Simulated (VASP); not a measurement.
Computed with PBE GGA, VASP's PBE PAW potentials (set 64) (plane waves; VASP).

Input for VASP

**INCAR**
```
PREC = Accurate
NELM = 100
GGA = PE
ISIF = 2   # forces and stress, cell fixed
LORBIT = 10
EDIFF = 1E-6   # SCF stop (eV)
MAGMOM = 2*3.6 2*0.0
LMAXMIX = 4
ISMEAR = 1   # Methfessel-Paxton
LWAVE = .FALSE.
ALGO = Normal
ISPIN = 2   # spin-polarised
SIGMA = 0.1   # width (eV)
LREAL = Auto   # projection in real space or not
SYSTEM = MnAs
LCHARG = .FALSE.
LASPH = .TRUE.   # aspherical one-centre terms
ENCUT = 400   # plane-wave cut-off (eV)
```

### KPOINTS
```
K-points
0
gamma
 8 8 5
0 0 0
```

**POSCAR**
```
MnAs
1
    1.8972000000    -3.2860460000     0.0000000000
    1.8972000000     3.2860460000     0.0000000000
    0.0000000000     0.0000000000     5.8140000000
Mn As
2 2
Direct
  0.0000000000   0.0000000000   0.5000000000
  0.0000000000   0.0000000000   0.0000000000
  0.3333330000   0.6666670000   0.2500000000
  0.6666670000   0.3333330000   0.7500000000
```

POTCAR, in this order: Mn_pv As (PBE.64 set). Program: vasp_std.

The moments were started parallel, and other spin orders were not tried in this run.

Problem. Predict the energy per atom (σ→0), cell moment, pressure, band gap (on the k-mesh).

Solution. 
```yaml
energy per atom (σ→0): -7.018 eV/atom
cell_moment: 6.84 μB
band gap (on the k-mesh): none (metal, semimetal or under 0.01 eV)
pressure: -6.62 GPa
```

OSZICAR:
```
...
DAV:   9    -0.280613861883E+02    0.51958E-02   -0.23910E-01  3356   0.412E+00    0.164E+00
DAV:  10    -0.280674060476E+02   -0.60199E-02   -0.35169E-02  3278   0.117E+00    0.102E+00
DAV:  11    -0.280713705547E+02   -0.39645E-02   -0.13671E-02  3456   0.102E+00    0.287E-01
DAV:  12    -0.280716821520E+02   -0.31160E-03   -0.17176E-03  3488   0.296E-01    0.762E-02
DAV:  13    -0.280716958985E+02   -0.13747E-04   -0.16667E-04  3456   0.876E-02    0.372E-02
DAV:  14    -0.280717103303E+02   -0.14432E-04   -0.46385E-05  3424   0.550E-02    0.126E-02
DAV:  15    -0.280717104991E+02   -0.16881E-06   -0.29622E-06  2978   0.108E-02
   1 F= -.28071710E+02 E0= -.28071697E+02  d E =-.393608E-04  mag=     6.8388
```

The compound is MnAs in the NiAs type structure. The cell was not relaxed at this level. The run is one of a series of settings (LREAL = Auto against the base run), some of them coarse on purpose.
